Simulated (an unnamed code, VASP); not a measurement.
**Two plane-wave programs on CrBr**

Contents of POSCAR:

```
CrBr
1.0
    0.0000000000      2.6606883400      2.6606883400
    2.6606883400      0.0000000000      2.6606883400
    2.6606883400      2.6606883400      0.0000000000
Cr Br
1 1
Direct
    0.0000000000      0.0000000000      0.0000000000
    0.5000000000      0.5000000000      0.5000000000
```

Contents of INCAR.step1:

```
  ALGO = Normal
  EDIFF = 1E-4
  ENCUT = 520
  GGA = PE
  ISMEAR = -1
  ISYM = 0
  LASPH = True
  LCHARG = False
  LREAL = False
  LWAVE = True
  NBANDS = 16
  NELM = 100
  PREC = Accurate
  SIGMA = 0.05
```

INCAR.step2

```
  ALGO = Normal
  EDIFF = 1E-6
  ENCUT = 520
  ISIF = 2
  ISMEAR = -1
  ISTART = 1
  ISYM = 0
  LASPH = True
  LCHARG = False
  LMIXTAU = True
  LREAL = False
  LWAVE = False
  METAGGA = R2SCAN
  NBANDS = 16
  NELM = 100
  PREC = Accurate
  SIGMA = 0.05
```

The input KPOINTS:

```
k-points
0
Gamma
  6 6 6
```

Input for the unnamed code:

```yaml
crystal:
  lattice:
    - [0.0, 2.66068834, 2.66068834]
    - [2.66068834, 0.0, 2.66068834]
    - [2.66068834, 2.66068834, 0.0]
  atoms:
    - { symbol: Cr, position: [0.0, 0.0, 0.0] }
    - { symbol: Br, position: [0.5, 0.5, 0.5] }
  symmetry: { detect: false }
kpoints:
  mp_grid: { grid: [6, 6, 6], shift: [0, 0, 0] }
magnetization:
  spin_polarized: false
scf:
  occupations: { method: fermi_dirac, width: 0.05 }
  mixing: { algorithm: anderson, beta: 0.7 }
hamiltonian:
  pseudopotentials: { kind: paw }
  xc: r2scan
basis:
  ecutwfc: 500
output:
  forces: true
  stress: true
  eigenvalues: true
```

The cell was built by a generator and needn't be a form met in nature.

Alike in both runs: task single point; functional r2SCAN; k mesh 6 × 6 × 6; occupations fermi-dirac, width 0.05 eV; no spin polarisation.

|  | VASP | unnamed code |
| --- | --- | --- |
| version | VASP 6.6.1 | unnamed code |
| potentials or method | VASP PAW PBE potentials, release 64 (Cr_pv, Br) | PAW plane waves |
| plane-wave cutoff (eV) | 520 | 500 |
| valence electrons in the cell | 19 | 21 |

|  | VASP | unnamed code | unnamed code less VASP |
| --- | --- | --- | --- |
| gap on the k mesh at the Fermi level (eV) | none | none | - |
| pressure (GPa) | -4.6 | -4.6 | -0.05 |

A gap of «none» marks a metal or a gap that the smearing closes. The functional is the same, so the differences come from potentials, cutoffs and numerics. The two sets of potentials don't hold the same shells in valence.

Caveats: the PAW data sets were made with another functional, which shifts forces and pressure a little (VASP); an odd number of electrons without spin polarisation forces a metal; a magnetic or distorted state may lie lower; the run has no spin polarisation; semilocal functionals often make such compounds metallic where correlation or magnetic order opens a gap, which also shifts bond lengths. Spin polarisation is off, so any magnetic state and its effect on volume and gap are missing.

How long it took:

|  | unnamed code | VASP |
| --- | --- | --- |
| wall time | 7.5 s | not given |
| run on | 1 thread | 1 core |
| processor | Intel Xeon 6975P-C (Granite Rapids) | Intel Xeon Platinum 8488C (Sapphire Rapids) |
| launch command | `dft run input.yaml --threads 1 --pin off --max-ram 2560MiB --backend cpu --events-out ev --progress --plain --runs-dir out` | `mpirun -np 1 vasp_std > vasp.out` |

Each time is that of a single run on a host shared with other jobs, which can slow it. A time includes anything else that the run computed. The unnamed code was a development build. These times show the scale of the cost.
